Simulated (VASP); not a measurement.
# B9CN9O2 in VASP: further runs, part 3 of 3

VASP 6.6.1. The steps go on from the part before.

### Step 6. Single point, PBEsol

File INCAR:

```
SYSTEM = B9CN9O2
ALGO     = Fast           ! electronic algorithm
EDIFF    = 1E-6           ! SCF threshold, eV
ENCUT    = 520            ! plane-wave cutoff, eV
GGA      = PS             ! functional
ISIF     = 2              ! what is computed and relaxed
ISMEAR   = 0              ! smearing method
LASPH    = .True.         ! aspherical terms in the spheres
LCHARG   = .True.         ! write CHGCAR
LELF     = .True.         ! ELF
LREAL    = Auto         
LVHAR    = .True.       
LWAVE    = .False.        ! write WAVECAR
NBANDS   = 60             ! bands
NELM     = 100            ! most SCF steps
PREC     = Accurate       ! precision mode
SIGMA    = 0.05           ! smearing width, eV
```

File KPOINTS:

```
k-points
0
Gamma
  2 2 1
  0 0 0
```

File POSCAR:

```
B9CN9O2
1.0
    7.5300000000      0.0000000000      0.0000000000
   -3.7650000000      6.5211710000      0.0000000000
    0.0000000000      0.0000000000     11.0000000000
B N C O
9 9 1 2
Direct
    0.0017682151     -0.0076184170      0.0760998182
    0.0016341241      0.3255030423      0.0757882727
    0.0016299750      0.6587215701      0.0759790000
    0.3349719283     -0.0077156388      0.0759386364
    0.3349473192      0.3254938415      0.0756948182
    0.3349056869      0.6587614402      0.0759931818
    0.6682923599     -0.0077417077      0.0760238182
    0.6682298880      0.3254982886      0.0758688182
    0.6681183609      0.6586691255      0.0761424545
    0.2238477180      0.1033095130      0.0754856364
    0.2238275858      0.4366225023      0.0757351818
    0.2238200167      0.7699436190      0.0761019091
    0.5571625023      0.1032883511      0.0758555455
    0.5571543363      0.4366114613      0.0755670909
    0.5571710663      0.7699503663      0.0762418182
    0.8905022141      0.1032854375      0.0758666364
    0.8905064207      0.4366128415      0.0757262727
    0.8905084193      0.7699499062      0.0768080909
    0.8784751605      0.7475795375      0.3902497273
    1.0180210391      0.9145998472      0.3908382727
    0.7390263587      0.5804997293      0.3901770909
```

Potentials or basis: VASP PAW PBE potentials, release 64 (B, N, C, O).

Launch:

```console
$ cat potpaw_PBE.64/B/POTCAR potpaw_PBE.64/N/POTCAR potpaw_PBE.64/C/POTCAR potpaw_PBE.64/O/POTCAR > POTCAR
$ mpirun -np 1 vasp_std > vasp.out
```

Wall time 6.2 min (1 thread of AMD EPYC 7R43 (Zen 3), shared host); peak memory 0.57 GiB.

The run converged. Its results:

| Quantity | Value |
| --- | --- |
| Free energy | -188.2206 eV |
| Largest force | 0.689 eV/Å |
| Band gap on the k mesh | 4.38 eV, direct |

Forces in eV/Å, atoms in the order of the input:
```
B    0.009  0.012  0.005
B    0.008  0.000  0.001
B    0.015  0.006 -0.002
B   -0.003 -0.001  0.001
B    0.006 -0.001  0.003
B    0.000  0.004  0.006
B   -0.004 -0.006 -0.005
B   -0.013 -0.002 -0.001
B   -0.015 -0.010 -0.008
N   -0.002 -0.003 -0.004
N   -0.004 -0.001  0.000
N   -0.003 -0.001 -0.003
N    0.004  0.002  0.001
N    0.002  0.000 -0.010
N    0.005  0.004 -0.001
N   -0.001 -0.001  0.003
N   -0.002  0.001  0.008
N   -0.005 -0.004  0.012
C    0.011  0.000 -0.008
O    0.247  0.643  0.006
O   -0.252 -0.641 -0.005
```

Levels at points of the mesh, in eV from the valence-band top:
| k point | band 40 | band 41 | band 42 | band 43 | band 44 | band 45 | band 46 | band 47 | band 48 | band 49 |
| --- | --- | --- | --- | --- | --- | --- | --- | --- | --- | --- |
| (0.00, 0.00, 0.00) | -2.55 | -1.33 | -1.33 | -0.01 | 0.00 | 4.38 | 4.60 | 4.61 | 5.48 | 5.49 |
| (0.50, 0.00, 0.00) | -1.10 | -1.08 | -1.08 | -1.07 | -0.91 | 4.71 | 5.02 | 5.35 | 5.40 | 5.41 |
| (0.00, 0.50, 0.00) | -1.10 | -1.08 | -1.08 | -1.07 | -0.92 | 4.71 | 4.99 | 5.35 | 5.37 | 5.41 |
| (0.50, 0.50, 0.00) | -1.10 | -1.08 | -1.08 | -1.06 | -0.91 | 4.71 | 5.07 | 5.32 | 5.36 | 5.41 |

Caveat: the k mesh is coarse (spacing up to 0.48 Å⁻¹), so the values aren't converged; the standard files for N, O and F lose accuracy on very short bonds; the PAW data sets were made with another functional, which shifts forces and pressure a little.

### Step 7. Single point, PBEsol

File INCAR:

```
SYSTEM = B9CN9O2
  PREC = Accurate
  ENCUT = 520
  EDIFF = 1E-6
  ISMEAR = 0
  SIGMA = 0.05
  LREAL = Auto
  LASPH = .True.
  NELM = 100
  ALGO = Fast
  ISIF = 2
  LWAVE = .False.
  LCHARG = .True.
  GGA = PS
  LELF = .True.
  LVHAR = .True.
  NBANDS = 60
```

File KPOINTS:

```
regular mesh
0
Gamma
  2 2 1
  0 0 0
```

File POSCAR:

```
B9CN9O2
1.0
    7.5300000000      0.0000000000      0.0000000000
   -3.7650000000      6.5211710000      0.0000000000
    0.0000000000      0.0000000000     11.0000000000
B N C O
9 9 1 2
Direct
    0.0017922076     -0.0076012422      0.0761345455
    0.0016355192      0.3255050358      0.0758143636
    0.0016352826      0.6587096091      0.0759834545
    0.3349812233     -0.0077047512      0.0759260000
    0.3349604255      0.3254932281      0.0756578182
    0.3349371123      0.6587815287      0.0759570000
    0.6682590724     -0.0077697702      0.0760016364
    0.6682153865      0.3254969085      0.0758797273
    0.6680817607      0.6586609982      0.0761742727
    0.2238517035      0.1033135000      0.0754157273
    0.2238297217      0.4366246492      0.0757748182
    0.2238168034      0.7699422389      0.0761022727
    0.5571618848      0.1032900379      0.0758352727
    0.5571501633      0.4366116147      0.0755371818
    0.5571693960      0.7699502129      0.0761003636
    0.8904990555      0.1032799171      0.0759568182
    0.8905083812      0.4366103879      0.0757165455
    0.8905134357      0.7699514397      0.0769492727
    0.9340306718      0.7475795375      0.3902497273
    1.0735765504      0.9145998472      0.3908382727
    0.7945818699      0.5804997293      0.3901770909
```

Launch:

```console
$ cat potpaw_PBE.64/B/POTCAR potpaw_PBE.64/N/POTCAR potpaw_PBE.64/C/POTCAR potpaw_PBE.64/O/POTCAR > POTCAR
$ mpirun -np 1 vasp_std > vasp.out
```

Wall time 6.7 min (1 thread of AMD EPYC 7R43 (Zen 3), shared host); peak memory 0.57 GiB.

It converged, with:

```yaml
Free_energy: -188.2204 eV
Largest_force: 0.692 eV/Å
Band_gap_on_the_k_mesh: 4.38 eV, direct
```

Forces in eV/Å, atoms in the order of the input:
```
B    0.000  0.002 -0.001
B    0.000 -0.001  0.002
B    0.001  0.001 -0.007
B    0.000  0.004  0.001
B    0.002 -0.001  0.002
B    0.001  0.001  0.002
B    0.001  0.001  0.000
B   -0.002 -0.001  0.001
B   -0.001 -0.001 -0.001
N    0.000  0.000 -0.001
N    0.000  0.001 -0.001
N    0.000  0.000  0.002
N    0.001  0.001 -0.001
N    0.000  0.002 -0.002
N    0.000  0.001  0.001
N    0.000  0.000  0.000
N    0.000  0.000  0.001
N    0.000  0.001  0.006
C    0.003 -0.007 -0.008
O    0.246  0.642  0.003
O   -0.252 -0.645  0.000
```

Levels at points of the mesh, in eV from the valence-band top:
| k point | band 40 | band 41 | band 42 | band 43 | band 44 | band 45 | band 46 | band 47 | band 48 | band 49 |
| --- | --- | --- | --- | --- | --- | --- | --- | --- | --- | --- |
| (0.00, 0.00, 0.00) | -2.55 | -1.33 | -1.33 | -0.01 | 0.00 | 4.38 | 4.60 | 4.62 | 5.48 | 5.50 |
| (0.50, 0.00, 0.00) | -1.10 | -1.08 | -1.08 | -1.07 | -0.91 | 4.71 | 5.02 | 5.34 | 5.40 | 5.41 |
| (0.00, 0.50, 0.00) | -1.10 | -1.08 | -1.07 | -1.07 | -0.91 | 4.71 | 4.99 | 5.32 | 5.40 | 5.41 |
| (0.50, 0.50, 0.00) | -1.10 | -1.08 | -1.08 | -1.07 | -0.91 | 4.71 | 5.07 | 5.30 | 5.39 | 5.41 |

Caveat: the k mesh is coarse (spacing up to 0.48 Å⁻¹), so the values aren't converged; the standard files for N, O and F lose accuracy on very short bonds; the PAW data sets were made with another functional, which shifts forces and pressure a little. Expect the measured gap to be larger: semilocal functionals such as PBEsol lack the derivative discontinuity.
